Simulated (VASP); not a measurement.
These are PBE GGA, VASP's PBE PAW potentials (set 64) (plane waves; VASP 6.6.1) values and carry that method's errors.

VASP ran on this input.

KPOINTS:
```
Automatic mesh
0
gamma
 8 8 8
```

**INCAR**
```
ALGO=Normal
AMIX=0.1
BMIX=0.0001
EDIFF=1E-6
ENCUT=520
GGA=PE
IMIX=1
ISIF=2
ISMEAR=0
LASPH=.True.
LCHARG=.False.
LMAXMIX=4
LREAL=.False.
LWAVE=.False.
NELM=100
PREC=Accurate
SIGMA=0.05
SYSTEM=YN
```

POSCAR:
```
YN
3.5196950
  0.0000000000   0.7071067237   0.7071067237
  0.7071067237   0.0000000000   0.7071067237
  0.7071067237   0.7071067237   0.0000000000
Y N
1 1
Cartesian
  0.0000000000   0.0000000000   0.0000000000
  0.7071067237   0.7071067237   0.7071067237
```

POTCAR, in this order: Y_sv N (PBE.64 set). Program: vasp_std.

The resulting files:

OSZICAR:
```
       N       E                     dE             d eps       ncg     rms          rms(c)
DAV:   1     0.536096827172E+02    0.53610E+02   -0.86265E+03   696   0.133E+03
DAV:   2    -0.186731026075E+02   -0.72283E+02   -0.66553E+02   884   0.245E+02
DAV:   3    -0.218208199777E+02   -0.31477E+01   -0.31246E+01   896   0.465E+01
DAV:   4    -0.219268049358E+02   -0.10598E+00   -0.10591E+00   976   0.768E+00
DAV:   5    -0.219278738245E+02   -0.10689E-02   -0.10688E-02   852   0.781E-01    0.281E+01
DAV:   6    -0.197769610843E+02    0.21509E+01   -0.15267E+00   812   0.893E+00    0.288E+01
DAV:   7    -0.188500604029E+02    0.92690E+00   -0.90452E-01   916   0.654E+00    0.294E+01
DAV:   8    -0.184788201840E+02    0.37124E+00   -0.36797E-01   920   0.409E+00    0.288E+01
DAV:   9    -0.183314157137E+02    0.14740E+00   -0.13601E-01   912   0.247E+00    0.274E+01
DAV:  10    -0.182707773276E+02    0.60638E-01   -0.50983E-02   928   0.152E+00    0.256E+01
DAV:  11    -0.182433947125E+02    0.27383E-01   -0.18460E-02   948   0.953E-01    0.236E+01
DAV:  12    -0.182292340457E+02    0.14161E-01   -0.71940E-03   988   0.616E-01    0.216E+01
DAV:  13    -0.182207903261E+02    0.84437E-02   -0.29075E-03  1004   0.421E-01    0.197E+01
DAV:  14    -0.182151824396E+02    0.56079E-02   -0.14962E-03   996   0.330E-01    0.178E+01
DAV:  15    -0.182112126852E+02    0.39698E-02   -0.86428E-04  1020   0.272E-01    0.161E+01
DAV:  16    -0.182083055789E+02    0.29071E-02   -0.54256E-04   976   0.231E-01    0.145E+01
DAV:  17    -0.182061456247E+02    0.21600E-02   -0.41904E-04   992   0.202E-01    0.131E+01
DAV:  18    -0.182045316492E+02    0.16140E-02   -0.30343E-04   940   0.178E-01    0.118E+01
DAV:  19    -0.182033246594E+02    0.12070E-02   -0.24213E-04  1008   0.157E-01    0.106E+01
DAV:  20    -0.182024228468E+02    0.90181E-03   -0.17594E-04   928   0.139E-01    0.959E+00
DAV:  21    -0.182017506269E+02    0.67222E-03   -0.14186E-04   980   0.123E-01    0.863E+00
DAV:  22    -0.182012513738E+02    0.49925E-03   -0.10565E-04   948   0.109E-01    0.777E+00
DAV:  23    -0.182008820854E+02    0.36929E-03   -0.84246E-05   996   0.968E-02    0.699E+00
DAV:  24    -0.182006103030E+02    0.27178E-03   -0.63184E-05   916   0.863E-02    0.629E+00
DAV:  25    -0.182004115876E+02    0.19872E-03   -0.51085E-05   976   0.767E-02    0.565E+00
DAV:  26    -0.182002674700E+02    0.14412E-03   -0.38774E-05   956   0.684E-02    0.509E+00
DAV:  27    -0.182001639290E+02    0.10354E-03   -0.30953E-05   948   0.609E-02    0.457E+00
DAV:  28    -0.182000905081E+02    0.73421E-04   -0.23942E-05   956   0.544E-02    0.411E+00
DAV:  29    -0.182000392868E+02    0.51221E-04   -0.19103E-05   968   0.486E-02    0.370E+00
DAV:  30    -0.182000043462E+02    0.34941E-04   -0.14889E-05   928   0.435E-02    0.332E+00
DAV:  31    -0.181999812564E+02    0.23090E-04   -0.11916E-05   972   0.388E-02    0.299E+00
DAV:  32    -0.181999667101E+02    0.14546E-04   -0.93188E-06   944   0.348E-02    0.269E+00
DAV:  33    -0.181999582537E+02    0.84565E-05   -0.75067E-06   932   0.311E-02    0.241E+00
DAV:  34    -0.181999540735E+02    0.41802E-05   -0.58674E-06   912   0.279E-02    0.217E+00
DAV:  35    -0.181999528289E+02    0.12446E-05   -0.47058E-06   836   0.250E-02    0.195E+00
DAV:  36    -0.181999535571E+02   -0.72825E-06   -0.37781E-06   832   0.224E-02
   1 F= -.18199954E+02 E0= -.18199953E+02  d E =-.203040E-06
```

File OUTCAR:
```
------------------------ aborting loop because EDIFF is reached ----------------------------------------
  FORCE on cell =-STRESS in cart. coord.  units (eV):
  Direction    XX          YY          ZZ          XY          YZ          ZX
  --------------------------------------------------------------------------------------
  Total       -1.2387044     -1.2387044     -1.2387044      0.0000000      0.0000000      0.0000000
  in kB      -64.3692238    -64.3692238    -64.3692238      0.0000000      0.0000000      0.0000000
  external PRESSURE =     -64.3692238 kB  Pullay stress =       0.0000000 kB
  volume of cell :       30.83
      direct lattice vectors                 reciprocal lattice vectors
     0.000000000  2.488800000  2.488800000    -0.200900032  0.200900032  0.200900032
     2.488800000  0.000000000  2.488800000     0.200900032 -0.200900032  0.200900032
     2.488800000  2.488800000  0.000000000     0.200900032  0.200900032 -0.200900032
 POSITION                                       TOTAL-FORCE (eV/Angst)
 -----------------------------------------------------------------------------------
      0.00000      0.00000      0.00000         0.000000     -0.000000      0.000000
      2.48880      2.48880      2.48880        -0.000000      0.000000     -0.000000
 -----------------------------------------------------------------------------------
    total drift:                                0.000000      0.000000      0.000000
  FREE ENERGIE OF THE ION-ELECTRON SYSTEM (eV)
  ---------------------------------------------------
  free  energy   TOTEN  =       -18.1999535571 eV

  energy  without entropy=      -18.1999533541  energy(sigma->0) =      -18.19995346
```
(Selected blocks of OUTCAR.)

The compound is YN in the rock salt structure. The cell was not relaxed at this level. The run is one of a series of settings (AMIX = 0.1, BMIX = 0.0001, IMIX = 1 against the base run), some of them coarse on purpose.
